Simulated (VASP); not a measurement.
These are PBEsol GGA, VASP's PBE PAW potentials (set 64) (plane waves; VASP) values and carry that method's errors.

Input for VASP

### INCAR
```
# general
SYSTEM  =  Li
PREC    =  Accurate
ENCUT   =  520
LREAL   =  .FALSE.
LASPH   =  .TRUE.
ICHARG  =  11

# electronic loop
EDIFF   =  1E-7
NELM    =  100
ALGO    =  Normal

# smearing
ISMEAR  =  0
SIGMA   =  0.05

# functional
GGA     =  PS

# output
LWAVE   =  .FALSE.
LCHARG  =  .FALSE.
LORBIT  =  11
```

KPOINTS:
```
k-points along high-symmetry lines
15
Line-mode
Reciprocal
  0.000000   0.000000   0.000000 ! GAMMA
  0.500000  -0.500000   0.500000 ! H

  0.500000  -0.500000   0.500000 ! H
  0.000000  -0.000000   0.500000 ! N

  0.000000  -0.000000   0.500000 ! N
  0.000000   0.000000   0.000000 ! GAMMA

  0.000000   0.000000   0.000000 ! GAMMA
  0.250000   0.250000   0.250000 ! P

  0.250000   0.250000   0.250000 ! P
  0.500000  -0.500000   0.500000 ! H

  0.250000   0.250000   0.250000 ! P
  0.000000  -0.000000   0.500000 ! N
```

### POSCAR
```
Li
1
   -1.7132431163     1.7132431163     1.7132431163
    1.7132431163    -1.7132431163     1.7132431163
    1.7132431163     1.7132431163    -1.7132431163
Li
1
Direct
  0.0000000000   0.0000000000   0.0000000000
```

POTCAR, in this order: Li_sv (PBE.64 set). Program: vasp_std. Read from the step before: CHGCAR.

The run wrote:

OSZICAR:
```
       N       E                     dE             d eps       ncg     rms          rms(c)
DAV:   1    -0.851117112903E-01   -0.85112E-01   -0.70738E+02   905   0.408E+02
DAV:   2    -0.212696866552E+01   -0.20419E+01   -0.19489E+01  1255   0.561E+01
DAV:   3    -0.223103954618E+01   -0.10407E+00   -0.10405E+00  1135   0.853E+00
DAV:   4    -0.223322699475E+01   -0.21874E-02   -0.21874E-02  1165   0.133E+00
DAV:   5    -0.223326952237E+01   -0.42528E-04   -0.42528E-04  1145   0.134E-01
DAV:   6    -0.223326993921E+01   -0.41684E-06   -0.41676E-06  1180   0.119E-02
DAV:   7    -0.223326995182E+01   -0.12617E-07   -0.12766E-07   970   0.126E-03
   1 F= -.22332700E+01 E0= -.22331795E+01  d E =-.180843E-03
```

File OUTCAR:
```
 val. band max:        1.1780058003   @ k =   0.1071  -0.1071   0.5000

 cond. band min:       1.2935454587   @ k =   0.0893   0.0893   0.4107



 k-point     1 :       0.0000    0.0000    0.0000
  band No.  band energies     occupation
      1     -45.2514      2.00000
      2      -2.9165      2.00000
      3      15.3580      0.00000
      4      15.3580      0.00000
      5      15.3580      0.00000

 k-point     2 :       0.0357   -0.0357    0.0357
  band No.  band energies     occupation
      1     -45.2508      2.00000
      2      -2.8680      2.00000
      3      15.0819      0.00000
      4      15.0819      0.00000
      5      15.2358      0.00000

 k-point     3 :       0.0714   -0.0714    0.0714
  band No.  band energies     occupation
      1     -45.2492      2.00000
      2      -2.7226      2.00000
      3      14.3314      0.00000
      4      14.3314      0.00000
      5      14.9302      0.00000

 k-point     4 :       0.1071   -0.1071    0.1071
  band No.  band energies     occupation
      1     -45.2469      2.00000
      2      -2.4798      2.00000
      3      13.3128      0.00000
      4      13.3128      0.00000
      5      14.5547      0.00000

 k-point     5 :       0.1429   -0.1429    0.1429
  band No.  band energies     occupation
      1     -45.2436      2.00000
      2      -2.1376      2.00000
      3      12.2153      0.00000
      4      12.2153      0.00000
      5      14.1928      0.00000

 k-point     6 :       0.1786   -0.1786    0.1786
  band No.  band energies     occupation
      1     -45.2399      2.00000
      2      -1.6948      2.00000
      3      11.1417      0.00000
      4      11.1417      0.00000
      5      13.7373      0.00000

 k-point     7 :       0.2143   -0.2143    0.2143
  band No.  band energies     occupation
      1     -45.2358      2.00000
      2      -1.1489      2.00000
      3      10.1409      0.00000
      4      10.1409      0.00000
...
```

The density is held fixed in this step, so its total energy and stress have no physical meaning. Li is a metal: the space between the printed "val. band max" and "cond. band min" is no band gap, but comes from the finite spacing of the k-points. The occupations are also set from the points on the path alone, so the Fermi level has to come from a run on a uniform mesh.

The compound is Li in the bcc structure. It was relaxed first, which changed the volume by -5 %.
